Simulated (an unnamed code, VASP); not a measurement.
# Ta2C in two plane-wave programs

One calculation is typed for both programs; each brings its own data sets. How far apart do they land? The cell is taken from a series of runs on this material, whose earlier steps may have relaxed, scaled, displaced or heated it; both programs get it as it stands.

Calculated with the unnamed code; plane waves, with VASP 6.6.1 beside it; PBEsol.

### 1. Starting point

The cell holds 3 atoms: 1 C and 2 Ta. Cell: a = 3.058 Å, b = 3.058 Å, c = 28.600 Å, α = 90.0°, β = 90.0°, γ = 120.0°. Vacuum lies along c.

### 2. VASP: zone-centre phonons, PBEsol

Second derivatives magnify differences that forces hide, and they need a tight electronic threshold.

Lines of VASP's logs that name or quote its potential files are left out.

File INCAR:

```
SYSTEM = Ta2C
PREC = Accurate
ENCUT = 600
EDIFF = 1E-08
NELM = 120
ISMEAR = 1
SIGMA = 0.15
LREAL = .FALSE.
ALGO = Normal
GGA = PS
NBANDS = 19
LASPH = .TRUE.
LORBIT = 11
LWAVE = .FALSE.
LCHARG = .FALSE.
ISIF = 2
IBRION = 8
GGA_COMPAT = .FALSE.
NELMDL = -8
KPAR = 2
```

File POSCAR:

```
Ta2C
1.0
    3.0575880298      0.0000000000      0.0000000000
   -1.5287940149      2.6479489081      0.0000000000
    0.0000000000      0.0000000000     28.6000000000
C Ta
1 2
Direct
    0.0000000000      0.0000000000      0.3496503497
    0.3333333333      0.6666666667      0.3917546040
    0.6666666667      0.3333333333      0.3075460954
```

File KPOINTS:

```
Automatic mesh
0
Gamma
18 18 1
0 0 0
```

Potentials, in the order of the species: C and Ta_pv (PBE family, release 64).

Command:

```
mpirun -np 2 vasp_std
```

Numbers of over 12 decimals in the logs are rounded to 6 here.

Log:

```text
[banner, memory and clock lines left out]
running    2 mpi-ranks, on    1 nodes
 distrk:  each k-point on    1 cores,    2 groups
 distr:  one band on    1 cores,    1 groups

 POSCAR found type information on POSCAR C Ta
 POSCAR found :  2 types and       3 ions
|                                                                             |
|               ----> ADVICE to this user running VASP <----                  |
|                                                                             |
|     You enforced a specific xc type in the INCAR file but a different       |
|     [... a line on the potential file left out ...]
|     I HOPE YOU KNOW WHAT YOU ARE DOING!                                     |
|                                                                             |

 LDA part: xc-table for (Slater+PW92), standard interpolation
 POSCAR, INCAR and KPOINTS ok, starting setup
 FFT: planning ... GRIDC
 FFT: planning ... GRID_SOFT
 FFT: planning ... GRID
 WAVECAR not read
 entering main loop
       N       E                     dE             d eps       ncg     rms          rms(c)
DAV:   1     0.180474505322E+03    0.18047E+03   -0.14149E+04  1734   0.118E+03
DAV:   2    -0.257594365439E+02   -0.20623E+03   -0.20369E+03  1979   0.266E+02
DAV:   3    -0.386461222384E+02   -0.12887E+02   -0.12655E+02  1951   0.618E+01
DAV:   4    -0.389592184696E+02   -0.31310E+00   -0.30791E+00  1990   0.865E+00
DAV:   5    -0.389635591958E+02   -0.43407E-02   -0.43336E-02  1879   0.101E+00
DAV:   6    -0.389636641754E+02   -0.10498E-03   -0.10496E-03  1953   0.153E-01
DAV:   7    -0.389636687556E+02   -0.45802E-05   -0.45800E-05  1916   0.283E-02
DAV:   8    -0.389636689978E+02   -0.24219E-06   -0.24244E-06  2009   0.576E-03    0.288E+01
DAV:   9    -0.338980430483E+02    0.50656E+01   -0.30485E+01  1690   0.302E+01    0.115E+01
DAV:  10    -0.336937199206E+02    0.20432E+00   -0.16306E+00  1634   0.793E+00    0.411E+00
DAV:  11    -0.336528924155E+02    0.40828E-01   -0.15050E-01  1659   0.240E+00    0.346E-01
DAV:  12    -0.336505016601E+02    0.23908E-02   -0.19271E-02  1916   0.729E-01    0.195E-01
DAV:  13    -0.336509083180E+02   -0.40666E-03   -0.37925E-03  1701   0.441E-01    0.653E-02
DAV:  14    -0.336511549436E+02   -0.24663E-03   -0.48431E-04  1820   0.137E-01    0.379E-02
[...]
DAV:  22    -0.336525751117E+02   -0.17718E-04   -0.85013E-07  1748   0.294E-03    0.671E-04
DAV:  23    -0.336525811908E+02   -0.60791E-05   -0.30922E-07  1665   0.231E-03    0.392E-04
DAV:  24    -0.336525832251E+02   -0.20344E-05   -0.60965E-08  1566   0.902E-04    0.189E-04
DAV:  25    -0.336525838396E+02   -0.61443E-06   -0.12208E-08  1351   0.438E-04    0.812E-05
DAV:  26    -0.336525840801E+02   -0.24050E-06   -0.74386E-09  1341   0.294E-04    0.314E-05
DAV:  27    -0.336525841028E+02   -0.22693E-07   -0.13656E-10   985   0.780E-05    0.188E-05
DAV:  28    -0.336525841129E+02   -0.10085E-07   -0.23641E-10   979   0.840E-05    0.779E-06
DAV:  29    -0.336525841119E+02    0.92268E-09    0.13367E-10   832   0.307E-05
   1 F= -.33652584E+02 E0= -.33652712E+02  d E =0.383612E-03
 Linear response reoptimize wavefunctions to high precision
DAV:   1    -0.336525841114E+02    0.49658E-09    0.12923E-10   960   0.245E-05
DAV:   2    -0.336525841115E+02   -0.16371E-10    0.15405E-10   778   0.801E-06
 Linear response DOF=           4
 Linear response progress:
  Degree of freedom:   1/  4
       N       E                     dE             d eps       ncg     rms          rms(c)
RMM:   1    -0.120570837227E+00   -0.12057E+00    0.91689E-02  7363   0.205E+00
RMM:   2    -0.118565654329E+00    0.20052E-02   -0.92925E-03  5585   0.484E-01    0.241E-01
RMM:   3    -0.118779077374E+00   -0.21342E-03   -0.16677E-03  5755   0.210E-01    0.128E-01
RMM:   4    -0.119679596422E+00   -0.90052E-03   -0.99433E-04  5711   0.150E-01    0.218E-02
RMM:   5    -0.119569151558E+00    0.11044E-03   -0.64649E-05  5794   0.425E-02    0.586E-03
RMM:   6    -0.119566111500E+00    0.30401E-05   -0.96277E-06  6546   0.137E-02    0.178E-03
RMM:   7    -0.119555101273E+00    0.11010E-04   -0.89576E-07  6099   0.413E-03    0.644E-04
RMM:   8    -0.119557831692E+00   -0.27304E-05   -0.17974E-07  6620   0.153E-03    0.346E-04
RMM:   9    -0.119559797541E+00   -0.19658E-05   -0.27520E-08  5961   0.629E-04    0.133E-04
RMM:  10    -0.119560152995E+00   -0.35545E-06   -0.13103E-08  6168   0.233E-04    0.505E-05
RMM:  11    -0.119560360818E+00   -0.20782E-06   -0.35210E-09  6505   0.947E-05    0.206E-05
RMM:  12    -0.119560456716E+00   -0.95897E-07   -0.34264E-09  6535   0.375E-05    0.416E-06
RMM:  13    -0.119560458843E+00   -0.21270E-08   -0.11725E-09  6972   0.165E-05    0.166E-06
 first order change of Fermi-energy  -0.32228E-02
 force on displaced ion       1 direction 1 : -19.998   0.000   0.000
 Linear response progress:
  Degree of freedom:   2/  4
       N       E                     dE             d eps       ncg     rms          rms(c)
RMM:   1    -0.143301939011E+00   -0.14330E+00    0.13572E-01  3107   0.216E+00
RMM:   2    -0.141920628744E+00    0.13813E-02   -0.10277E-02  2294   0.565E-01    0.460E-01
RMM:   3    -0.144635785662E+00   -0.27152E-02   -0.56141E-03  2439   0.333E-01    0.371E-01
RMM:   4    -0.144415644287E+00    0.22014E-03   -0.55091E-03  2589   0.277E-01    0.294E-01
RMM:   5    -0.142686155666E+00    0.17295E-02   -0.14497E-03  2226   0.170E-01    0.185E-02
RMM:   6    -0.142508630976E+00    0.17752E-03   -0.10628E-04  2379   0.505E-02    0.875E-03
RMM:   7    -0.142479470875E+00    0.29160E-04   -0.10012E-05  2586   0.163E-02    0.190E-03
RMM:   8    -0.142473085623E+00    0.63853E-05   -0.13028E-06  2591   0.484E-03    0.785E-04
RMM:   9    -0.142470754108E+00    0.23315E-05    0.51843E-07  2549   0.162E-03    0.274E-04
RMM:  10    -0.142471251710E+00   -0.49760E-06   -0.69525E-08  2595   0.565E-04    0.104E-04
RMM:  11    -0.142471231168E+00    0.20541E-07   -0.71264E-08  2383   0.232E-04    0.616E-05
RMM:  12    -0.142471181276E+00    0.49892E-07   -0.59955E-08  2429   0.130E-04    0.299E-05
RMM:  13    -0.142471153827E+00    0.27449E-07   -0.51335E-09  2516   0.158E-04    0.206E-05
RMM:  14    -0.142471250291E+00   -0.96464E-07    0.24860E-08  2524   0.522E-05    0.130E-05
RMM:  15    -0.142471210401E+00    0.39889E-07    0.64279E-09  2515   0.441E-05    0.404E-06
RMM:  16    -0.142471221877E+00   -0.11476E-07    0.28666E-09  2515   0.275E-05    0.305E-06
RMM:  17    -0.142471221556E+00    0.32118E-09    0.44140E-10  2625   0.260E-05    0.225E-06
 first order change of Fermi-energy  -0.37541E-02
 force on displaced ion       1 direction 3 :   0.000  -0.000 -16.698
 Linear response progress:
  Degree of freedom:   3/  4
       N       E                     dE             d eps       ncg     rms          rms(c)
RMM:   1    -0.131022557173E+00   -0.13102E+00    0.12593E+01  6247   0.259E+01
RMM:   2    -0.161486315201E+00   -0.30464E-01   -0.41457E-02  9445   0.163E+00    0.199E-01
RMM:   3    -0.160655658870E+00    0.83066E-03   -0.65822E-03 11140   0.474E-01    0.108E-01
RMM:   4    -0.159806528646E+00    0.84913E-03   -0.65628E-04 12147   0.166E-01    0.400E-02
RMM:   5    -0.159681001921E+00    0.12553E-03   -0.14048E-04 12961   0.593E-02    0.405E-02
RMM:   6    -0.159567117498E+00    0.11388E-03   -0.81195E-05 11634   0.353E-02    0.125E-02
RMM:   7    -0.159542889154E+00    0.24228E-04   -0.47457E-05 11371   0.176E-02    0.189E-03
RMM:   8    -0.159543770472E+00   -0.88132E-06   -0.31207E-05 12835   0.606E-03    0.145E-03
RMM:   9    -0.159544841509E+00   -0.10710E-05   -0.22516E-05 11961   0.291E-03    0.355E-04
RMM:  10    -0.159544657585E+00    0.18392E-06   -0.14780E-05 13182   0.125E-03    0.238E-04
RMM:  11    -0.159545131468E+00   -0.47388E-06   -0.97572E-06 12528   0.635E-04    0.114E-04
RMM:  12    -0.159545397507E+00   -0.26604E-06   -0.57786E-06 12742   0.351E-04    0.316E-05
RMM:  13    -0.159545434625E+00   -0.37118E-07   -0.39445E-06 12684   0.228E-04    0.198E-05
RMM:  14    -0.159545479343E+00   -0.44718E-07   -0.23680E-06 13226   0.151E-04    0.126E-05
RMM:  15    -0.159545522595E+00   -0.43253E-07   -0.15047E-06 12310   0.109E-04    0.490E-06
RMM:  16    -0.159545533556E+00   -0.10960E-07   -0.93639E-07 12851   0.815E-05    0.312E-06
RMM:  17    -0.159545543906E+00   -0.10350E-07   -0.64158E-07 12243   0.621E-05    0.230E-06
RMM:  18    -0.159545553827E+00   -0.99212E-08   -0.46375E-07 10283   0.506E-05    0.115E-06
RMM:  19    -0.159545559010E+00   -0.51829E-08   -0.32266E-07  9207   0.421E-05    0.998E-07
RMM:  20    -0.159545562286E+00   -0.32755E-08   -0.21728E-07  8251   0.364E-05    0.529E-07
RMM:  21    -0.159545564165E+00   -0.18791E-08   -0.19370E-07  6188   0.321E-05    0.602E-07
RMM:  22    -0.159545564152E+00    0.12914E-10   -0.11965E-07  5616   0.293E-05    0.785E-07
RMM:  23    -0.159545562754E+00    0.13976E-08   -0.10008E-07  4563   0.272E-05    0.122E-06
RMM:  24    -0.159545563602E+00   -0.84739E-09   -0.73947E-08  4544   0.259E-05    0.101E-06
 first order change of Fermi-energy   0.20230E-04
 force on displaced ion       2 direction 1 : -10.199   0.001   0.008
 Linear response progress:
  Degree of freedom:   4/  4
       N       E                     dE             d eps       ncg     rms          rms(c)
RMM:   1    -0.240860798651E+00   -0.24086E+00    0.11437E+01  1414   0.254E+01
RMM:   2    -0.275783645845E+00   -0.34923E-01   -0.52330E-02  2170   0.176E+00    0.410E-01
RMM:   3    -0.276264533772E+00   -0.48089E-03   -0.45564E-03  2385   0.371E-01    0.265E-01
RMM:   4    -0.281190986064E+00   -0.49265E-02   -0.62675E-03  2736   0.319E-01    0.346E-01
RMM:   5    -0.275504161858E+00    0.56868E-02   -0.27176E-03  2552   0.200E-01    0.368E-02
RMM:   6    -0.275252074677E+00    0.25209E-03   -0.23578E-04  2679   0.718E-02    0.124E-02
RMM:   7    -0.275250083854E+00    0.19908E-05   -0.21921E-05  2607   0.214E-02    0.582E-03
RMM:   8    -0.275258305661E+00   -0.82218E-05   -0.49065E-06  2532   0.110E-02    0.174E-03
RMM:   9    -0.275259225007E+00   -0.91935E-06   -0.87227E-07  2945   0.413E-03    0.893E-04
RMM:  10    -0.275258552312E+00    0.67269E-06   -0.28116E-07  2542   0.173E-03    0.386E-04
RMM:  11    -0.275260384049E+00   -0.18317E-05   -0.41934E-07  2669   0.103E-03    0.180E-04
RMM:  12    -0.275260452789E+00   -0.68740E-07   -0.28571E-07  2586   0.610E-04    0.100E-04
RMM:  13    -0.275261654812E+00   -0.12020E-05   -0.17639E-07  2632   0.424E-04    0.607E-05
RMM:  14    -0.275262244704E+00   -0.58989E-06   -0.18308E-07  2664   0.275E-04    0.282E-05
RMM:  15    -0.275262251880E+00   -0.71764E-08   -0.66687E-08  2681   0.158E-04    0.169E-05
 first order change of Fermi-energy   0.70991E-01
 force on displaced ion       2 direction 3 :   0.000   0.000 -18.067
 Linear response finished
```

Parts of OUTCAR (step 2):

```text
ion  position               nearest neighbor table
   1  0.000  0.000  0.350-   2 2.14   3 2.14   2 2.14   3 2.14   3 2.14   2 2.14
   2  0.333  0.667  0.392-   1 2.14   1 2.14   1 2.14   3 2.99   3 2.99   3 2.99
   3  0.667  0.333  0.308-   1 2.14   1 2.14   1 2.14   2 2.99   2 2.99   2 2.99

  LATTYP: Found a hexagonal cell.
 ALAT       =     3.0575880298
 C/A-ratio  =     9.3537781157

 Subroutine GETGRP returns: Found 12 space group operations
 (whereof  6 operations were pure point group operations)

The static configuration has the point symmetry C_3v.
 The point group associated with its full space group is D_3d.

 Found     37 irreducible k-points:

   k-points           NKPTS =     37   k-points in BZ     NKDIM =     37   number of bands    NBANDS=     19

   dimension x,y,z NGX =    24 NGY =   24 NGZ =  240
   dimension x,y,z NGXF=    48 NGYF=   48 NGZF=  480

   ENCUT  =  600.0 eV  44.10 Ry    6.64 a.u.   6.11  6.11 57.12*2*pi/ulx,y,z

   NELECT =      26.0000    total number of electrons

 k-points in reciprocal lattice and weights: Automatic mesh
   0.00000000  0.00000000  0.00000000       0.003
   0.05555556  0.00000000  0.00000000       0.019
   0.11111111  0.00000000  0.00000000       0.019
   0.16666667  0.00000000  0.00000000       0.019
   0.22222222  0.00000000  0.00000000       0.019
   0.27777778  0.00000000  0.00000000       0.019
   0.33333333  0.00000000  0.00000000       0.019
   0.38888889  0.00000000  0.00000000       0.019
   0.44444444  0.00000000  0.00000000       0.019
[...]
0.33333333  0.27777778  0.00000000       0.037
   0.33333333  0.33333333  0.00000000       0.006

 average (electrostatic) potential at core
       1 -57.9996       2 -45.3560       3 -45.3560

  Total        0.1327694      0.1327694      0.1070721      0.0000000      0.0000000      0.0000000
  in kB        0.9186583      0.9186583      0.7408532      0.0000000      0.0000000      0.0000000
  external PRESSURE =       0.8593900 kB  Pullay stress =       0.0000000 kB

  energy-cutoff  :      600.00
  volume of cell :      231.56
      direct lattice vectors                 reciprocal lattice vectors
     3.057588030  0.000000000  0.000000000     0.327055179  0.188825396  0.000000000
    -1.528794015  2.647948908  0.000000000     0.000000000  0.377650791  0.000000000
     0.000000000  0.000000000 28.600000000     0.000000000  0.000000000  0.034965035

 POSITION                                       TOTAL-FORCE (eV/Angst)
 -----------------------------------------------------------------------------------
      0.00000      0.00000     10.00000         0.000000      0.000000      0.000000
     -0.00000      1.76530     11.20418        -0.000000     -0.000000      0.054473
      1.52879      0.88265      8.79582         0.000000      0.000000     -0.054473
 -----------------------------------------------------------------------------------
    total drift:                               -0.000000      0.000000     -0.000018

 Eigenvectors and eigenvalues of the dynamical matrix
 ----------------------------------------------------

   1 f  =   20.504004 THz   128.830455 2PiTHz  683.939946 cm-1    84.797708 meV
             X         Y         Z           dx          dy          dz
      0.000000  0.000000 10.000000     0.983808    0.000012   -0.000000
     -0.000000  1.765299 11.204182    -0.126730   -0.000001   -0.000000
      1.528794  0.882650  8.795818    -0.126730   -0.000001   -0.000000

   2 f  =   20.504004 THz   128.830455 2PiTHz  683.939946 cm-1    84.797708 meV
             X         Y         Z           dx          dy          dz
      0.000000  0.000000 10.000000    -0.000012    0.983808    0.000000
     -0.000000  1.765299 11.204182     0.000001   -0.126730   -0.000000
      1.528794  0.882650  8.795818     0.000001   -0.126730   -0.000000

   3 f  =   18.736063 THz   117.722153 2PiTHz  624.967775 cm-1    77.486094 meV
             X         Y         Z           dx          dy          dz
      0.000000  0.000000 10.000000     0.000000   -0.000000    0.983812
     -0.000000  1.765299 11.204182    -0.000000    0.000000   -0.126715
      1.528794  0.882650  8.795818     0.000000   -0.000000   -0.126715

   4 f  =    6.126340 THz    38.492930 2PiTHz  204.352711 cm-1    25.336496 meV
             X         Y         Z           dx          dy          dz
      0.000000  0.000000 10.000000     0.000000    0.000000   -0.000000
     -0.000000  1.765299 11.204182    -0.000000   -0.000000   -0.707107
      1.528794  0.882650  8.795818     0.000000    0.000000    0.707107

   5 f  =    3.747754 THz    23.547835 2PiTHz  125.011631 cm-1    15.499460 meV
             X         Y         Z           dx          dy          dz
      0.000000  0.000000 10.000000    -0.000000   -0.000000   -0.000000
     -0.000000  1.765299 11.204182     0.707107   -0.000052    0.000000
      1.528794  0.882650  8.795818    -0.707107    0.000052    0.000000

   6 f  =    3.747754 THz    23.547835 2PiTHz  125.011631 cm-1    15.499460 meV
             X         Y         Z           dx          dy          dz
      0.000000  0.000000 10.000000     0.000000    0.000000   -0.000000
     -0.000000  1.765299 11.204182     0.000052    0.707107    0.000000
      1.528794  0.882650  8.795818    -0.000052   -0.707107    0.000000

   7 f/i=    0.000110 THz     0.000688 2PiTHz    0.003654 cm-1     0.000453 meV
             X         Y         Z           dx          dy          dz
      0.000000  0.000000 10.000000     0.152069    0.094848   -0.000000
     -0.000000  1.765299 11.204182     0.590256    0.368153   -0.000000
      1.528794  0.882650  8.795818     0.590256    0.368153   -0.000000

   8 f/i=    0.000110 THz     0.000688 2PiTHz    0.003654 cm-1     0.000453 meV
             X         Y         Z           dx          dy          dz
      0.000000  0.000000 10.000000     0.094848   -0.152069   -0.000000
     -0.000000  1.765299 11.204182     0.368153   -0.590256   -0.000000
      1.528794  0.882650  8.795818     0.368153   -0.590256   -0.000000

   9 f/i=    0.000518 THz     0.003254 2PiTHz    0.017277 cm-1     0.002142 meV
             X         Y         Z           dx          dy          dz
      0.000000  0.000000 10.000000     0.000000    0.000000    0.179202
     -0.000000  1.765299 11.204182     0.000000    0.000000    0.695660
      1.528794  0.882650  8.795818     0.000000    0.000000    0.695660

 ELASTIC MODULI CONTR FROM IONIC RELAXATION (kBar)
 Direction    XX          YY          ZZ          XY          YZ          ZX
 --------------------------------------------------------------------------------
 XX        -138.6477    -73.2132   -242.8420     -0.0000     70.2231      0.0000
 YY         -73.2132   -138.6477   -242.8420      0.0000    -70.2231     -0.0000
 ZZ        -242.8420   -242.8420   -556.7069      0.0000      0.0000     -0.0000
 XY          -0.0000      0.0000      0.0000    -32.7173      0.0000     74.8153
 YZ          70.2231    -70.2231      0.0000      0.0000   -150.7242     -0.0000
 ZX           0.0000     -0.0000     -0.0000     74.8153     -0.0000   -171.0819
 --------------------------------------------------------------------------------
```

(Continued in part 2 of 2.)

[Lines on the potential files, build, host, timing and source positions are cut from VASP's logs without a mark.]

[Logs are printed without paths, hosts, clocks, repeated set-up lines and the standing remarks that a program may print on its own settings, such as how far it seeks lower states.]

[Hosts, paths, dates, database ids (printed as entryN), source tags and the programs' standing remarks are cut or masked in the printed files.]

[VASP runs that did not converge can be left out without a line of their own.]
